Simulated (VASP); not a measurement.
# BaRhO3 (Pm-3m) in VASP: single point with r2SCAN

Aim: the single point of BaRhO3 with r2SCAN.

Everything below comes from runs of VASP 6.6.1. Logs are shortened: lines on timing, memory, paths and dates and some standing lists are left out, and cuts for length are marked.

**1. The cell of the first run**

The structure is cubic, space group Pm-3m (No. 221). The conventional cell has a = 4.026 Å, b = 4.026 Å, c = 4.026 Å, α = 90.00°, β = 90.00°, γ = 90.00°. Within 2.7 Å of Rh (site symmetry m-3m) lie 6 O at 2.01 Å. O (site symmetry 4/mmm) has 2 Rh at 2.01 Å within 2.7 Å. Within 3.8 Å of Ba (site symmetry m-3m) lie 12 O at 2.85 Å and 8 Rh at 3.49 Å.

**2. Single point, r2SCAN, collinear spin, ferromagnetic start**

File POSCAR:

```
BaRhO3
1.0
    4.0262292577      0.0000000000      0.0000000000
    0.0000000000      4.0262292577      0.0000000000
    0.0000000000      0.0000000000      4.0262292577
Rh O Ba
1 3 1
Direct
    0.0000000000      0.0000000000      0.0000000000
    0.5000000000      0.0000000000      0.0000000000
    0.0000000000      0.5000000000      0.0000000000
    0.0000000000      0.0000000000      0.5000000000
    0.5000000000      0.5000000000      0.5000000000
```

File INCAR.step1:

```
SYSTEM = BaRhO3
ALGO = Normal ; EDIFF = 1E-4
ENCUT = 520 ; GGA = PE
ISMEAR = -1 ; ISPIN = 2
LASPH = .TRUE. ; LCHARG = .FALSE.
LMAXMIX = 4 ; LREAL = .FALSE.
LWAVE = .TRUE. ; MAGMOM = 1 0 0 0 0
NBANDS = 34 ; NELM = 150
PREC = Accurate ; SIGMA = 0.0346
```

File INCAR.step2:

```
SYSTEM = BaRhO3
ALGO = Normal ; EDIFF = 1E-6
ENCUT = 520 ; ISIF = 2
ISMEAR = -1 ; ISPIN = 2
ISTART = 1 ; LASPH = .TRUE.
LCHARG = .FALSE. ; LMAXMIX = 4
LMIXTAU = .TRUE. ; LORBIT = 11
LREAL = .FALSE. ; LWAVE = .FALSE.
MAGMOM = 1 0 0 0 0 ; METAGGA = R2SCAN
NBANDS = 34 ; NELM = 150
PREC = Accurate ; SIGMA = 0.0346
```

File KPOINTS:

```
k-points
0
G
  6 6 6
  0 0 0
```

Potentials or basis: VASP PAW PBE potentials, release 64 (Rh_pv, O, Ba_sv).

Launch:

```sh
$ cat potpaw_PBE.64/Rh_pv/POTCAR potpaw_PBE.64/O/POTCAR potpaw_PBE.64/Ba_sv/POTCAR > POTCAR
$ cp INCAR.step1 INCAR
$ mpirun -np 1 vasp_std > vasp.out
$ cp INCAR.step2 INCAR
$ mpirun -np 1 vasp_std > vasp.out
```

OUTCAR:

```text
SYSTEM = BaRhO3
   EDIFF = 1E-6
   ENCUT = 520
   ISIF = 2
   ISMEAR = -1
   ISPIN = 2
   ISTART = 1
   LASPH = .TRUE.
   LORBIT = 11
   LREAL = .FALSE.
   METAGGA = R2SCAN
   NELM = 150
   PREC = Accurate

 ion  position               nearest neighbor table
   1  0.000  0.000  0.000-   2 2.01   3 2.01   4 2.01   4 2.01   3 2.01   2 2.01   5 3.49   5 3.49
                             5 3.49   5 3.49   5 3.49   5 3.49   5 3.49   5 3.49
   2  0.500  0.000  0.000-   1 2.01   1 2.01   5 2.85   5 2.85   5 2.85   5 2.85
   3  0.000  0.500  0.000-   1 2.01   1 2.01   5 2.85   5 2.85   5 2.85   5 2.85
   4  0.000  0.000  0.500-   1 2.01   1 2.01   5 2.85   5 2.85   5 2.85   5 2.85
   5  0.500  0.500  0.500-   2 2.85   3 2.85   4 2.85   2 2.85   3 2.85   2 2.85   4 2.85   2 2.85
                             3 2.85   4 2.85   3 2.85   4 2.85   1 3.49   1 3.49   1 3.49   1 3.49

  LATTYP: Found a simple cubic cell.
 ALAT       =     4.0262292577

  Lattice vectors:

 A1 = (   4.0262292577,   0.0000000000,   0.0000000000)
 A2 = (   0.0000000000,   4.0262292577,   0.0000000000)
 A3 = (   0.0000000000,   0.0000000000,   4.0262292577)

Analysis of symmetry for initial positions (statically):
=====================================================================
 Subroutine PRICEL returns:
 Original cell was already a primitive cell.

 Routine SETGRP: Setting up the symmetry group for a
 simple cubic supercell.

 Subroutine GETGRP returns: Found 48 space group operations
 (whereof 48 operations were pure point group operations)
 out of a pool of 48 trial point group operations.

The static configuration has the point symmetry O_h .

Analysis of symmetry for dynamics (positions and initial velocities):
=====================================================================
 Subroutine PRICEL returns:
 Original cell was already a primitive cell.

 Routine SETGRP: Setting up the symmetry group for a
 simple cubic supercell.

 Subroutine GETGRP returns: Found 48 space group operations
 (whereof 48 operations were pure point group operations)
 out of a pool of 48 trial point group operations.

The dynamic configuration has the point symmetry O_h .

Analysis of structural, dynamic, and magnetic symmetry:
=====================================================================
 Subroutine PRICEL returns:
 Original cell was already a primitive cell.

 Routine SETGRP: Setting up the symmetry group for a
 simple cubic supercell.

 Subroutine GETGRP returns: Found 48 space group operations
 (whereof 48 operations were pure point group operations)
 out of a pool of 48 trial point group operations.

The overall configuration has the point symmetry O_h .

 Subroutine INISYM returns: Found 48 space group operations
 (whereof 48 operations are pure point group operations),
 and found     1 'primitive' translations

----------------------------------------------------------------------------------------

                                     Primitive cell

  volume of cell :      65.2673

  direct lattice vectors                    reciprocal lattice vectors
     4.026229258  0.000000000  0.000000000     0.248371351  0.000000000  0.000000000
     0.000000000  4.026229258  0.000000000     0.000000000  0.248371351  0.000000000
     0.000000000  0.000000000  4.026229258     0.000000000  0.000000000  0.248371351

  length of vectors
     4.026229258  4.026229258  4.026229258     0.248371351  0.248371351  0.248371351

  position of ions in fractional coordinates (direct lattice)
     0.000000000  0.000000000  0.000000000
     0.500000000  0.000000000  0.000000000
     0.000000000  0.500000000  0.000000000
     0.000000000  0.000000000  0.500000000
     0.500000000  0.500000000  0.500000000

  ion indices of the primitive-cell ions
   primitive index   ion index
                 1           1
                 2           2
                 3           3
                 4           4
                 5           5

----------------------------------------------------------------------------------------

 KPOINTS: k-points

Automatic generation of k-mesh.
 Grid dimensions read from file:
 generate k-points for:    6    6    6

 Generating k-lattice:

  Cartesian coordinates                     Fractional coordinates (reciprocal lattice)
     0.041395225  0.000000000  0.000000000     0.166666667  0.000000000  0.000000000
     0.000000000  0.041395225  0.000000000     0.000000000  0.166666667  0.000000000
     0.000000000  0.000000000  0.041395225     0.000000000  0.000000000  0.166666667

  Length of vectors
     0.041395225  0.041395225  0.041395225

  Shift w.r.t. Gamma in fractional coordinates (k-lattice)
     0.000000000  0.000000000  0.000000000

 Subroutine IBZKPT returns following result:
 ===========================================

 Found     20 irreducible k-points:

 Following reciprocal coordinates:
            Coordinates               Weight
  0.000000  0.000000  0.000000      1.000000
  0.166667  0.000000  0.000000      6.000000
  0.333333  0.000000  0.000000      6.000000
  0.500000  0.000000  0.000000      3.000000
  0.166667  0.166667  0.000000     12.000000
  0.333333  0.166667  0.000000     24.000000
[... 12 lines left out ...]
  0.500000  0.500000  0.333333      6.000000
  0.500000  0.500000  0.500000      1.000000
   k-points           NKPTS =     20   k-points in BZ     NKDIM =     20   number of bands    NBANDS=     34
   number of dos      NEDOS =    301   number of ions     NIONS =      5
   total plane-waves  NPLWV =  27000
   dimension x,y,z NGX =    30 NGY =   30 NGZ =   30
   dimension x,y,z NGXF=    60 NGYF=   60 NGZF=   60
   ions per type =               1   3   1
   NGX,Y,Z   is equivalent  to a cutoff of  12.39, 12.39, 12.39 a.u.
   NGXF,Y,Z  is equivalent  to a cutoff of  24.77, 24.77, 24.77 a.u.
 SYSTEM =  BaRhO3
   PREC   = accura    normal or accurate (medium, high low for compatibility)
   ISTART =      1    job   : 0-new  1-cont  2-samecut
   ICHARG =      0    charge: 1-file 2-atom 10-const
   ISPIN  =      2    spin polarized calculation?
   LNONCOLLINEAR =      F non collinear calculations
   LSORBIT =      F    spin-orbit coupling
   LASPH  =      T    aspherical Exc in radial PAW
   ENCUT  =  520.0 eV  38.22 Ry    6.18 a.u.   7.49  7.49  7.49*2*pi/ulx,y,z
   NELM   =    150;   NELMIN=  2; NELMDL=  0     # of ELM steps
   EDIFF  = 0.1E-05   stopping-criterion for ELM
   LREAL  =      F    real-space projection
   EDIFFG = 0.1E-04   stopping-criterion for IOM
   NSW    =      0    number of steps for IOM
   IBRION =     -1    ionic relax: 0-MD 1-quasi-New 2-CG
   NFREE  =      0    steps in history (QN), initial steepest desc. (CG)
   ISIF   =      2    stress and relaxation
   ISYM   =      2    0-nonsym 1-usesym 2-fastsym
   POTIM  = 0.5000    time-step for ionic-motion
   TEBEG  =    0.0;   TEEND  =   0.0 temperature during run
   PSTRESS=    0.0 pullay stress
   NELECT =      43.0000    total number of electrons
   NUPDOWN=      -1.0000    fix difference up-down
   EMIN   =  10.00;   EMAX   =-10.00  energy-range for DOS
   EFERMI =   0.00;   METHOD = LEGACY
   ISMEAR =    -1;   SIGMA  =   0.03  broadening in eV -4-tet -1-fermi 0-gaus
   EFERMI_NEDOS =   21; number of points for ismear=-14 and -15
   IALGO  =     38    algorithm
   IMIX   =      4    mixing-type and parameters
     AMIX     =   0.40;   BMIX     =  1.00
     AMIX_MAG =   1.60;   BMIX_MAG =  1.00
  volume/ion in A,a.u.               =      13.05        88.09
  Fermi-wavevector in a.u.,A,eV,Ry     =   1.424511  2.691936 27.609373  2.029232
  Thomas-Fermi vector in A             =   2.544994
   LORBIT       =     11    0 simple, 1 ext, 2 COOP (PROOUT), +10 PAW based schemes
   METAGGA = R2SCAN    functional components
   LHFCALC =     F    Hartree Fock is set to
   AEXX    =    0.0000 exact exchange contribution
   IVDW    =     0    specifies the selected vdW correction
   LEPSILON=     F    determine dielectric tensor
   LRPA    =     F    only Hartree local field effects (RPA)
 spin polarized calculation
  energy-cutoff  :      520.00
  volume of cell :       65.27
 maximum number of plane-waves:      1791
 NGX is ok and might be reduce to    30
   NGX = 15   NGY = 15   NGZ = 15

 number of electron      42.9999982 magnetization       1.5960032

 Free energy of the ion-electron system (eV)
  ---------------------------------------------------
  ext. energy  EPLUGINS =         0.00000000
  ---------------------------------------------------
  free energy    TOTEN  =       -77.25722358 eV

  energy without entropy =      -77.24582046  energy(sigma->0) =      -77.25152202

 E-fermi :   4.7946     XC(G=0): -12.1675

 val. band max:        4.7787008188   @ k =   0.5000   0.3333   0.1667
 cond. band min:       4.8032485303   @ k =   0.3333   0.3333   0.1667
 fundamental gap:      0.0245477115
 Fermi energy:         4.7946222387

 spin component 1

 k-point     1 :       0.0000    0.0000    0.0000
  band No.  band energies     occupation
      1     -44.9338      1.00000
      2     -44.9338      1.00000
      3     -44.9338      1.00000
      4     -21.8445      1.00000
      5     -14.7694      1.00000
      6     -14.1777      1.00000
[... 25 lines left out ...]
     32      19.6963      0.00000
     33      21.0714      0.00000

 k-point     2 :       0.1667    0.0000    0.0000
  band No.  band energies     occupation
      1     -44.9359      1.00000
      2     -44.9337      1.00000
      3     -44.9337      1.00000
      4     -21.8150      1.00000
      5     -14.7795      1.00000
      6     -14.1706      1.00000
[... 25 lines left out ...]
     32      19.6963      0.00000
     33      21.1890      0.00000
[... 610 lines left out ...]
     32      19.0042      0.00000
     33      19.0042      0.00000

 k-point    20 :       0.5000    0.5000    0.5000
  band No.  band energies     occupation
      1     -44.9413      1.00000
      2     -44.9413      1.00000
      3     -44.9413      1.00000
      4     -21.5792      1.00000
      5     -13.9168      1.00000
      6     -13.9168      1.00000
[... 25 lines left out ...]
     32      19.5113      0.00000
     33      19.5113      0.00000
 Fermi energy:         4.7946222387

 spin component 2

 k-point     1 :       0.0000    0.0000    0.0000
  band No.  band energies     occupation
      1     -43.8040      1.00000
      2     -43.8040      1.00000
      3     -43.8040      1.00000
      4     -21.8266      1.00000
      5     -14.4708      1.00000
      6     -13.8278      1.00000
[... 25 lines left out ...]
     32      21.3333      0.00000
     33      21.3443      0.00000

 k-point     2 :       0.1667    0.0000    0.0000
  band No.  band energies     occupation
      1     -43.8063      1.00000
      2     -43.8039      1.00000
      3     -43.8039      1.00000
      4     -21.7979      1.00000
      5     -14.4798      1.00000
      6     -13.8204      1.00000
[... 25 lines left out ...]
     32      21.3216      0.00000
     33      21.4438      0.00000
[... 610 lines left out ...]
     32      19.1824      0.00000
     33      19.1824      0.00000

 k-point    20 :       0.5000    0.5000    0.5000
  band No.  band energies     occupation
      1     -43.8123      1.00000
      2     -43.8123      1.00000
      3     -43.8123      1.00000
      4     -21.5667      1.00000
      5     -13.5728      1.00000
      6     -13.5728      1.00000
[... 25 lines left out ...]
     32      19.6966      0.00000
     33      19.6966      0.00000
 [bands above 33 left out]

------------------------ aborting loop because EDIFF is reached ----------------------------------------

  FORCE on cell =-STRESS in cart. coord.  units (eV):
  Direction    XX          YY          ZZ          XY          YZ          ZX
  --------------------------------------------------------------------------------------
  -------------------------------------------------------------------------------------
  Total        0.7347804      0.7347804      0.7347804     -0.0000000     -0.0000000      0.0000000
  in kB       18.0373453     18.0373453     18.0373453     -0.0000000     -0.0000000      0.0000000
  external PRESSURE =      18.0373453 kB  Pullay stress =       0.0000000 kB

 VOLUME and BASIS-vectors are now :
 -----------------------------------------------------------------------------
  energy-cutoff  :      520.00
  volume of cell :       65.27
      direct lattice vectors                 reciprocal lattice vectors
     4.026229258  0.000000000  0.000000000     0.248371351  0.000000000  0.000000000
     0.000000000  4.026229258  0.000000000     0.000000000  0.248371351  0.000000000
     0.000000000  0.000000000  4.026229258     0.000000000  0.000000000  0.248371351

 POSITION                                       TOTAL-FORCE (eV/Angst)
 -----------------------------------------------------------------------------------
      0.00000      0.00000      0.00000         0.000000      0.000000      0.000000
      2.01311      0.00000      0.00000         0.000000      0.000000      0.000000
      0.00000      2.01311      0.00000         0.000000      0.000000      0.000000
      0.00000      0.00000      2.01311         0.000000      0.000000      0.000000
      2.01311      2.01311      2.01311         0.000000      0.000000      0.000000
 -----------------------------------------------------------------------------------
    total drift:                                0.000000     -0.000000      0.000000

  FREE ENERGIE OF THE ION-ELECTRON SYSTEM (eV)
  ---------------------------------------------------
  free  energy   TOTEN  =       -77.2572235824 eV

  energy  without entropy=      -77.2458204647  energy(sigma->0) =      -77.25152202

 total charge

# of ion       s       p       d       tot
------------------------------------------
    1        0.348   6.341   6.823  13.512
    2        1.568   3.439   0.000   5.007
    3        1.568   3.439   0.000   5.007
    4        1.568   3.439   0.000   5.007
    5        2.015   5.658   0.285   7.957
--------------------------------------------------
tot          7.065  22.317   7.107  36.490

 magnetization (x)

# of ion       s       p       d       tot
------------------------------------------
    1       -0.002   0.001   1.014   1.013
    2        0.007   0.152   0.000   0.159
    3        0.007   0.152   0.000   0.159
    4        0.007   0.152   0.000   0.159
    5        0.001   0.010  -0.000   0.011
--------------------------------------------------
tot          0.021   0.467   1.014   1.503
```

Run time: 4.9 min. Hardware: 1 thread of Intel Xeon Platinum 8259CL at 2.50GHz (Skylake/Cascade Lake), shared host; peak memory 0.24 GiB.

Results:

| Item | Value |
| --- | --- |
| Free energy | -77.2572 eV |
| Pressure | 1.8 GPa |
| Net moment | 1.60 μB per cell |
| Site moments | Rh +1.01; O +0.16; Ba +0.01 μB |
| Valence electrons inside the program's atomic spheres | Rh 13.51; O 5.01; Ba 7.96 |

Caveat: the PAW data sets were made with another functional, which shifts forces and pressure a little; spin-orbit coupling is left out, which moves the levels of the heavy elements.
